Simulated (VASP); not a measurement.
Calculation: optB86b-vdW, VASP's PBE PAW potentials (set 64) (plane waves; VASP).

Input for VASP

File POSCAR:
```
Mg2Ge
4.5062710
  0.0000000000   0.7071068138   0.7071068138
  0.7071068138   0.0000000000   0.7071068138
  0.7071068138   0.7071068138   0.0000000000
Mg Ge
2 1
Direct
  0.2500000000   0.2500000000   0.2500000000
  0.7500000000   0.7500000000   0.7500000000
  0.0000000000   0.0000000000   0.0000000000
```

INCAR:
```
AGGAC=0.0
ALGO=Normal
EDIFF=1E-7
ENCUT=520
GGA=MK
ISIF=2
ISMEAR=-5
LASPH=T
LCHARG=T
LEFG=T
LMAXMIX=4
LORBIT=11
LREAL=F
LUSE_VDW=T
LWAVE=F
NEDOS=601
NELM=100
PARAM1=0.1234
PARAM2=1.0
PREC=Accurate
SYSTEM=Mg2Ge
```

### KPOINTS
```
Automatic
0
gamma
  7 7 7
```

POTCAR, in this order: Mg Ge_d (PBE.64 set). Program: vasp_std.

What VASP printed:

File OSZICAR:
```
       N       E                     dE             d eps       ncg     rms          rms(c)
DAV:   1     0.865663140600E+02    0.86566E+02   -0.93531E+03   540   0.230E+03
DAV:   2     0.708501602839E+01   -0.79481E+02   -0.77420E+02   535   0.424E+02
DAV:   3    -0.257343160008E+01   -0.96584E+01   -0.96042E+01   670   0.994E+01
DAV:   4    -0.285087650975E+01   -0.27744E+00   -0.27736E+00   580   0.178E+01
DAV:   5    -0.285711203161E+01   -0.62355E-02   -0.62353E-02   694   0.289E+00    0.335E+00
DAV:   6    -0.241172812191E+01    0.44538E+00   -0.68824E-01   625   0.495E+00    0.172E+00
DAV:   7    -0.233466754967E+01    0.77061E-01   -0.31527E-01   650   0.389E+00    0.564E-01
DAV:   8    -0.233811069500E+01   -0.34431E-02   -0.19732E-02   615   0.250E+00    0.137E-01
DAV:   9    -0.233811988609E+01   -0.91911E-05   -0.15154E-03   655   0.769E-01    0.253E-02
DAV:  10    -0.233815141895E+01   -0.31533E-04   -0.65614E-05   545   0.752E-02    0.116E-02
DAV:  11    -0.233815945620E+01   -0.80372E-05   -0.13752E-05   600   0.275E-02    0.232E-03
DAV:  12    -0.233815972447E+01   -0.26827E-06   -0.11412E-06   640   0.922E-03    0.153E-03
DAV:  13    -0.233815953456E+01    0.18990E-06   -0.22751E-07   549   0.461E-03    0.282E-04
DAV:  14    -0.233815950728E+01    0.27289E-07   -0.19768E-08   315   0.119E-03
   1 F= -.23381595E+01 E0= -.23381595E+01  d E =0.000000E+00
```

File OUTCAR:
```
------------------------ aborting loop because EDIFF is reached ----------------------------------------
  FORCE on cell =-STRESS in cart. coord.  units (eV):
  Direction    XX          YY          ZZ          XY          YZ          ZX
  --------------------------------------------------------------------------------------
  Total       -0.0024404     -0.0024404     -0.0024404      0.0000000      0.0000000     -0.0000000
  in kB       -0.0604272     -0.0604272     -0.0604272      0.0000000      0.0000000     -0.0000000
  external PRESSURE =      -0.0604272 kB  Pullay stress =       0.0000000 kB
  volume of cell :       64.70
      direct lattice vectors                 reciprocal lattice vectors
     0.000000000  3.186414929  3.186414929    -0.156916162  0.156916162  0.156916162
     3.186414929  0.000000000  3.186414929     0.156916162 -0.156916162  0.156916162
     3.186414929  3.186414929  0.000000000     0.156916162  0.156916162 -0.156916162
  FREE ENERGIE OF THE ION-ELECTRON SYSTEM (eV)
  ---------------------------------------------------
  free  energy   TOTEN  =        -2.3381595073 eV

  energy  without entropy=       -2.3381595073  energy(sigma->0) =       -2.33815951

 total charge

# of ion       s       p       d       tot
------------------------------------------
    1        0.180   0.138   0.024   0.342
    2        0.180   0.138   0.024   0.342
    3        1.114   1.391   9.962  12.467
--------------------------------------------------
tot          1.474   1.667  10.009  13.151

 Electric field gradients after diagonalization (V/A^2)
 (convention: |V_zz| > |V_xx| > |V_yy|)
----------------------------------------------------------------------
 ion       V_xx      V_yy      V_zz     asymmetry (V_yy - V_xx)/ V_zz
----------------------------------------------------------------------
   1       0.000     0.000    -0.000       0.000
   2       0.000     0.000    -0.000       0.000
   3       0.003     0.003    -0.007       0.000
```
(Selected blocks of OUTCAR.)

The compound is Mg2Ge in the antifluorite structure. It was relaxed first.
